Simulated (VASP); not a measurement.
# BiRh (F-43m) in VASP: further runs

Runs on BiRh. Level: PBE. Tasks: single point.

All numbers are computed with VASP 6.6.1; they aren't measurements. Logs are shortened: lines on timing, memory, paths and dates and some standing lists are left out, and cuts for length are marked.

**1. The cell of the first run**

It takes space group F-43m (No. 216, cubic). The conventional cell has a = 5.554 Å, b = 5.554 Å, c = 5.554 Å, α = 90.00°, β = 90.00°, γ = 90.00°. Rh (site symmetry -43m) has 4 Bi at 2.40 Å within 3.2 Å. Bi (site symmetry -43m) has 4 Rh at 2.40 Å within 3.2 Å.

**2. Single point, PBE**

INCAR

```
PREC = Accurate ; ENCUT = 500
EDIFF = 1E-6 ; ISMEAR = 0
SIGMA = 0.05 ; LREAL = False
LASPH = True ; NELM = 120
ALGO = Normal ; ISIF = 2
LWAVE = False ; LCHARG = False
GGA = PE ; NBANDS = 22
GGA_COMPAT = False
```

KPOINTS

```
Automatic mesh
0
Gamma
  10 10 10
```

POSCAR

```
BiRh
1.0
    0.0000000000      2.7768931702      2.7768931702
    2.7768931702      0.0000000000      2.7768931702
    2.7768931702      2.7768931702      0.0000000000
Rh Bi
1 1
Direct
    0.0000000000      0.0000000000      0.0000000000
    0.2500000000      0.2500000000      0.2500000000
```

Potentials or basis: VASP PAW PBE potentials, release 64 (Rh_pv, Bi_d).

Started as:

```console
$ cat potpaw_PBE.64/Rh_pv/POTCAR potpaw_PBE.64/Bi_d/POTCAR > POTCAR
$ mpirun -np 1 vasp_std > vasp.out
```

OUTCAR:

```text
PREC = Accurate
   ENCUT = 500
   EDIFF = 1E-6
   ISMEAR = 0
   LREAL = False
   LASPH = True
   NELM = 120
   ISIF = 2
   GGA = PE

 ion  position               nearest neighbor table
   1  0.000  0.000  0.000-   2 2.40   2 2.40   2 2.40   2 2.40
   2  0.250  0.250  0.250-   1 2.40   1 2.40   1 2.40   1 2.40

  LATTYP: Found a face centered cubic cell.
 ALAT       =     5.5537863404

  Lattice vectors:

 A1 = (   0.0000000000,   2.7768931702,   2.7768931702)
 A2 = (   2.7768931702,   0.0000000000,   2.7768931702)
 A3 = (   2.7768931702,   2.7768931702,   0.0000000000)

Analysis of symmetry for initial positions (statically):
=====================================================================
 Subroutine PRICEL returns:
 Original cell was already a primitive cell.

 Routine SETGRP: Setting up the symmetry group for a
 face centered cubic supercell.

 Subroutine GETGRP returns: Found 24 space group operations
 (whereof 24 operations were pure point group operations)
 out of a pool of 48 trial point group operations.

The static configuration has the point symmetry T_d .

Analysis of symmetry for dynamics (positions and initial velocities):
=====================================================================
 Subroutine PRICEL returns:
 Original cell was already a primitive cell.

 Routine SETGRP: Setting up the symmetry group for a
 face centered cubic supercell.

 Subroutine GETGRP returns: Found 24 space group operations
 (whereof 24 operations were pure point group operations)
 out of a pool of 48 trial point group operations.

The dynamic configuration has the point symmetry T_d .

 Subroutine INISYM returns: Found 24 space group operations
 (whereof 24 operations are pure point group operations),
 and found     1 'primitive' translations

----------------------------------------------------------------------------------------

                                     Primitive cell

  volume of cell :      42.8260

  direct lattice vectors                    reciprocal lattice vectors
     0.000000000  2.776893170  2.776893170    -0.180057341  0.180057341  0.180057341
     2.776893170  0.000000000  2.776893170     0.180057341 -0.180057341  0.180057341
     2.776893170  2.776893170  0.000000000     0.180057341  0.180057341 -0.180057341

  length of vectors
     3.927119983  3.927119983  3.927119983     0.311868463  0.311868463  0.311868463

  position of ions in fractional coordinates (direct lattice)
     0.000000000  0.000000000  0.000000000
     0.250000000  0.250000000  0.250000000

  ion indices of the primitive-cell ions
   primitive index   ion index
                 1           1
                 2           2

----------------------------------------------------------------------------------------

 KPOINTS: Automatic mesh

Automatic generation of k-mesh.
 Grid dimensions read from file:
 generate k-points for:   10   10   10

 Generating k-lattice:

  Cartesian coordinates                     Fractional coordinates (reciprocal lattice)
    -0.018005734  0.018005734  0.018005734     0.100000000  0.000000000  0.000000000
     0.018005734 -0.018005734  0.018005734     0.000000000  0.100000000  0.000000000
     0.018005734  0.018005734 -0.018005734     0.000000000  0.000000000  0.100000000

  Length of vectors
     0.031186846  0.031186846  0.031186846

  Shift w.r.t. Gamma in fractional coordinates (k-lattice)
     0.000000000  0.000000000  0.000000000

 Subroutine IBZKPT returns following result:
 ===========================================

 Found     47 irreducible k-points:

 Following reciprocal coordinates:
            Coordinates               Weight
  0.000000  0.000000  0.000000      1.000000
  0.100000  0.000000  0.000000      8.000000
  0.200000  0.000000  0.000000      8.000000
  0.300000  0.000000  0.000000      8.000000
  0.400000  0.000000  0.000000      8.000000
  0.500000  0.000000  0.000000      4.000000
[... 16 lines left out ...]
  0.300000  0.300000  0.000000      6.000000
  0.400000  0.300000  0.000000     24.000000
 [... further k-points ...]
   k-points           NKPTS =     47   k-points in BZ     NKDIM =     47   number of bands    NBANDS=     22
   number of dos      NEDOS =    301   number of ions     NIONS =      2
   total plane-waves  NPLWV =  27000
   dimension x,y,z NGX =    30 NGY =   30 NGZ =   30
   dimension x,y,z NGXF=    60 NGYF=   60 NGZF=   60
   ions per type =               1   1
   NGX,Y,Z   is equivalent  to a cutoff of  12.70, 12.70, 12.70 a.u.
   NGXF,Y,Z  is equivalent  to a cutoff of  25.40, 25.40, 25.40 a.u.
 SYSTEM =  unknown system
   PREC   = accura    normal or accurate (medium, high low for compatibility)
   ISTART =      0    job   : 0-new  1-cont  2-samecut
   ICHARG =      2    charge: 1-file 2-atom 10-const
   ISPIN  =      1    spin polarized calculation?
   LNONCOLLINEAR =      F non collinear calculations
   LSORBIT =      F    spin-orbit coupling
   LASPH  =      T    aspherical Exc in radial PAW
   ENCUT  =  500.0 eV  36.75 Ry    6.06 a.u.   7.16  7.16  7.16*2*pi/ulx,y,z
   NELM   =    120;   NELMIN=  2; NELMDL= -5     # of ELM steps
   EDIFF  = 0.1E-05   stopping-criterion for ELM
   LREAL  =      F    real-space projection
   EDIFFG = 0.1E-04   stopping-criterion for IOM
   NSW    =      0    number of steps for IOM
   IBRION =     -1    ionic relax: 0-MD 1-quasi-New 2-CG
   NFREE  =      0    steps in history (QN), initial steepest desc. (CG)
   ISIF   =      2    stress and relaxation
   ISYM   =      2    0-nonsym 1-usesym 2-fastsym
   POTIM  = 0.5000    time-step for ionic-motion
   TEBEG  =    0.0;   TEEND  =   0.0 temperature during run
   PSTRESS=    0.0 pullay stress
   NELECT =      30.0000    total number of electrons
   NUPDOWN=      -1.0000    fix difference up-down
   EMIN   =  10.00;   EMAX   =-10.00  energy-range for DOS
   EFERMI =   0.00;   METHOD = LEGACY
   ISMEAR =     0;   SIGMA  =   0.05  broadening in eV -4-tet -1-fermi 0-gaus
   EFERMI_NEDOS =   21; number of points for ismear=-14 and -15
   IALGO  =     38    algorithm
   IMIX   =      4    mixing-type and parameters
     AMIX     =   0.40;   BMIX     =  1.00
     AMIX_MAG =   1.60;   BMIX_MAG =  1.00
  volume/ion in A,a.u.               =      21.41       144.50
  Fermi-wavevector in a.u.,A,eV,Ry     =   1.453939  2.747546 28.761867  2.113938
  Thomas-Fermi vector in A             =   2.571147
   LORBIT       =      0    0 simple, 1 ext, 2 COOP (PROOUT), +10 PAW based schemes
   GGA     = PE    functional components
   LHFCALC =     F    Hartree Fock is set to
   AEXX    =    0.0000 exact exchange contribution
   IVDW    =     0    specifies the selected vdW correction
   LEPSILON=     F    determine dielectric tensor
   LRPA    =     F    only Hartree local field effects (RPA)
 non-spin polarized calculation
 Gauss-broadening in eV      SIGMA  =   0.05
  energy-cutoff  :      500.00
  volume of cell :       42.83
 maximum number of plane-waves:      1106
 NGX is ok and might be reduce to    30
   NGX = 15   NGY = 15   NGZ = 15

 number of electron      29.9999999 magnetization

 Free energy of the ion-electron system (eV)
  ---------------------------------------------------
  ext. energy  EPLUGINS =         0.00000000
  ---------------------------------------------------
  free energy    TOTEN  =        -9.09955083 eV

  energy without entropy =       -9.09753266  energy(sigma->0) =       -9.09854175

 E-fermi :   9.4950     XC(G=0): -11.3950

 val. band max:        9.4627138644   @ k =   0.5000   0.4000   0.1000
 cond. band min:       9.5057536443   @ k =  -0.3000   0.3000   0.1000
 fundamental gap:      0.0430397800
 Fermi energy:         9.4949945055

 k-point     1 :       0.0000    0.0000    0.0000
  band No.  band energies     occupation
      1     -36.8885      2.00000
      2     -36.8885      2.00000
      3     -36.8885      2.00000
      4     -13.5304      2.00000
      5     -13.5304      2.00000
      6     -13.5304      2.00000
[... 14 lines left out ...]
     21      17.6047      0.00000
     22      19.4995      0.00000

 k-point     2 :       0.1000    0.0000    0.0000
  band No.  band energies     occupation
      1     -36.8892      2.00000
      2     -36.8885      2.00000
      3     -36.8885      2.00000
      4     -13.5350      2.00000
      5     -13.5323      2.00000
      6     -13.5323      2.00000
[... 14 lines left out ...]
     21      17.9786      0.00000
     22      20.1325      0.00000

 k-point     3 :       0.2000    0.0000    0.0000
  band No.  band energies     occupation
      1     -36.8911      2.00000
      2     -36.8884      2.00000
      3     -36.8884      2.00000
      4     -13.5474      2.00000
      5     -13.5352      2.00000
      6     -13.5352      2.00000
[... 14 lines left out ...]
     21      18.5019      0.00000
     22      20.4982      0.00000

 k-point     4 :       0.3000    0.0000    0.0000
  band No.  band energies     occupation
      1     -36.8934      2.00000
      2     -36.8882      2.00000
      3     -36.8882      2.00000
      4     -13.5631      2.00000
      5     -13.5356      2.00000
      6     -13.5356      2.00000
[... 14 lines left out ...]
     21      18.6919      0.00000
     22      21.2461      0.00000

 k-point     5 :       0.4000    0.0000    0.0000
  band No.  band energies     occupation
      1     -36.8952      2.00000
      2     -36.8881      2.00000
      3     -36.8881      2.00000
      4     -13.5762      2.00000
      5     -13.5337      2.00000
      6     -13.5337      2.00000
[... 417 lines left out ...]
 k-point    22 :      -0.2000    0.2000    0.0000
  band No.  band energies     occupation
      1     -36.8931      2.00000
      2     -36.8893      2.00000
      3     -36.8882      2.00000
      4     -13.5617      2.00000
      5     -13.5437      2.00000
      6     -13.5380      2.00000
[... 14 lines left out ...]
     21      19.7378      0.00000
     22      20.3598      0.00000

 k-point    23 :       0.3000    0.3000    0.0000
  band No.  band energies     occupation
      1     -36.8948      2.00000
      2     -36.8882      2.00000
      3     -36.8882      2.00000
      4     -13.5886      2.00000
      5     -13.5277      2.00000
      6     -13.5277      2.00000
[... 14 lines left out ...]
     21      21.5018      0.00000
     22      21.9241      0.00000

 k-point    24 :       0.4000    0.3000    0.0000
  band No.  band energies     occupation
      1     -36.8959      2.00000
      2     -36.8885      2.00000
      3     -36.8881      2.00000
      4     -13.5942      2.00000
      5     -13.5329      2.00000
      6     -13.5278      2.00000
[... 14 lines left out ...]
     21      21.9944      0.00000
     22      23.6395      0.00000

 [... further k-points ...]
[... 5 lines left out ...]
  --------------------------------------------------------------------------------------
  -------------------------------------------------------------------------------------
  Total       11.3474673     11.3474673     11.3474673      0.0000000     -0.0000000      0.0000000
  in kB      424.5237684    424.5237684    424.5237684      0.0000000     -0.0000000      0.0000000
  external PRESSURE =     424.5237684 kB  Pullay stress =       0.0000000 kB

 VOLUME and BASIS-vectors are now :
 -----------------------------------------------------------------------------
  energy-cutoff  :      500.00
  volume of cell :       42.83
      direct lattice vectors                 reciprocal lattice vectors
     0.000000000  2.776893170  2.776893170    -0.180057341  0.180057341  0.180057341
     2.776893170  0.000000000  2.776893170     0.180057341 -0.180057341  0.180057341
     2.776893170  2.776893170  0.000000000     0.180057341  0.180057341 -0.180057341

 POSITION                                       TOTAL-FORCE (eV/Angst)
 -----------------------------------------------------------------------------------
      0.00000      0.00000      0.00000         0.000000      0.000000      0.000000
      1.38845      1.38845      1.38845        -0.000000     -0.000000     -0.000000
 -----------------------------------------------------------------------------------
    total drift:                                0.000002      0.000002      0.000002

  FREE ENERGIE OF THE ION-ELECTRON SYSTEM (eV)
  ---------------------------------------------------
  free  energy   TOTEN  =        -9.0995508312 eV

  energy  without entropy=       -9.0975326611  energy(sigma->0) =       -9.09854175
```

It took 78 s on 1 thread of Intel Xeon 8259CL, shared host; peak memory 0.19 GiB.

What came out:

```
Free energy            : -9.0996 eV
Pressure               : 42.5 GPa
Band gap on the k mesh : zero (bands 15 and 16 overlap by 5.41 eV)
```

Levels at points of the mesh, in eV from the Fermi level:
```tsv
k point	band 12	band 13	band 14	band 15	band 16	band 17	band 18	band 19
(0.00, 0.00, 0.00)	-4.41	-2.37	-2.37	4.32	6.18	6.18	6.18	8.11
(0.50, 0.00, 0.00)	-4.07	-2.32	-2.32	-1.78	3.26	3.26	5.28	9.18
(0.50, 0.50, 0.00)	-2.91	-2.59	-2.41	-0.98	-0.27	-0.27	5.48	6.19
```

Caveat: the cell stands under pressure; spin-orbit coupling is left out, which moves the levels of the heavy elements.

(Part 1 of 2 ends here.)

The gap in the log of VASP goes by the Fermi energy; the results here count the filled bands.